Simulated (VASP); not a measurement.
All values below come from PBEsol GGA, VASP's PBE PAW potentials (set 64) (plane waves; VASP).

The input files of a VASP run:

**INCAR**
```
SYSTEM = Au
PREC = Accurate; ENCUT = 500; LREAL = F
LASPH = T
EDIFF = 1E-6; NELM = 100; ALGO = Normal
LMAXMIX = 6
ISMEAR = 1; SIGMA = 0.1
GGA = PS
IBRION = 2; NSW = 40; ISIF = 3
EDIFFG = -0.02; PSTRESS = 450
LWAVE = F; LCHARG = F
```

### POSCAR
```
Au
1
   -0.0000000000     1.9339306135     1.9339306135
    1.9339306135     0.0000000000     1.9339306135
    1.9339306135     1.9339306135     0.0000000000
Au
1
Direct
  0.0000000000   0.0000000000   0.0000000000
```

**KPOINTS**
```
Automatic mesh
0
G
 16 16 16
```

POTCAR, in this order: Au (PBE.64 set). Program: vasp_std.

Unless said otherwise, spin-orbit coupling is left out, though it shifts the bands of the heavy elements here.

**Question.** Predict the energy per atom (σ→0) and band gap (on the k-mesh).

**Answer.** 
* **energy per atom (σ→0)**: -3.624 eV/atom
* **band gap (on the k-mesh)**: none (metal, semimetal or under 0.01 eV)

File OSZICAR:
```
...
DAV:   5    -0.394455411903E+01   -0.33901E-05   -0.33895E-05  2999   0.578E-02    0.161E+01
DAV:   6    -0.366565041573E+01    0.27890E+00   -0.70769E-01  2653   0.863E+00    0.949E+00
DAV:   7    -0.362801525417E+01    0.37635E-01   -0.14645E-01  2761   0.382E+00    0.304E+00
DAV:   8    -0.362400410071E+01    0.40112E-02   -0.72380E-03  2748   0.977E-01    0.281E-01
DAV:   9    -0.362400480922E+01   -0.70852E-06   -0.16617E-05  2895   0.477E-02    0.123E-02
DAV:  10    -0.362400769365E+01   -0.28844E-05   -0.12866E-06  2746   0.967E-03    0.287E-03
DAV:  11    -0.362400776214E+01   -0.68493E-07   -0.29989E-08  1342   0.193E-03
   1 F= 0.43906492E+00 E0= 0.43910946E+00  d E =0.439065E+00
```

The compound is Au in the fcc structure. It was relaxed first under an external pressure of 45 GPa. With PSTRESS set, F and E0 in the last line of OSZICAR include the pressure-volume term, while the energy in the answer leaves it out.
